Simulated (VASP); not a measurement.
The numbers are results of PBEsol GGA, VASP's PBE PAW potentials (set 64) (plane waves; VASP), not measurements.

VASP ran on this input.

File POSCAR:
```
HgO
1.0
  3.6186050000   0.0000000000   0.0000000000
 -1.8093020000   3.1338040000   0.0000000000
  0.0000000000   0.0000000000   8.8442050000
Hg O
3 3
Direct
  0.2402700000   0.2402700000   0.5000000000
  0.7597300000   0.0000000000   0.8333330000
  0.0000000000   0.7597300000   0.1666670000
  0.5406100000   0.5406100000   0.0000000000
  0.4593900000   0.0000000000   0.3333330000
  0.0000000000   0.4593900000   0.6666670000
```

**KPOINTS**
```
K-points
0
gamma
 7 7 3
0 0 0
```

INCAR:
```
SYSTEM = HgO
PREC = Accurate; ENCUT = 400; LREAL = .FALSE.
LASPH = .TRUE.
EDIFF = 1E-6; NELM = 100; ALGO = Normal
LMAXMIX = 6
ISMEAR = 0; SIGMA = 0.01
GGA = PS
ISIF = 2
LWAVE = .FALSE.; LCHARG = .FALSE.
```

POTCAR, in this order: Hg O (PBE.64 set). Program: vasp_std.

At this cut-off the stress carries a Pulay error, which pulls relaxed volumes low.

Question: What does the run give for the energy per atom (σ→0), pressure?

Answer: 
```json
{
 "energy per atom (σ→0)": "-3.204 eV/atom",
 "pressure": "-4.79 GPa"
}
```

OSZICAR:
```
...
DAV:   8    -0.192939215195E+02    0.19686E-01   -0.11644E+00  1392   0.651E+00    0.211E+00
DAV:   9    -0.192196901030E+02    0.74231E-01   -0.29186E-01  1760   0.397E+00    0.428E-01
DAV:  10    -0.192214661773E+02   -0.17761E-02   -0.28211E-02  1328   0.108E+00    0.188E-01
DAV:  11    -0.192214772741E+02   -0.11097E-04   -0.13347E-03  1560   0.226E-01    0.875E-02
DAV:  12    -0.192214639201E+02    0.13354E-04   -0.31018E-04  1480   0.114E-01    0.180E-02
DAV:  13    -0.192214657518E+02   -0.18317E-05   -0.22789E-05  1400   0.308E-02    0.591E-03
DAV:  14    -0.192214660874E+02   -0.33565E-06   -0.16738E-06   968   0.762E-03
   1 F= -.19221466E+02 E0= -.19221466E+02  d E =-.245394E-35
```

The structure comes from a computed database's HgO entry (P3_121); how it stands against other phases isn't given here. The cell was not relaxed at this level.
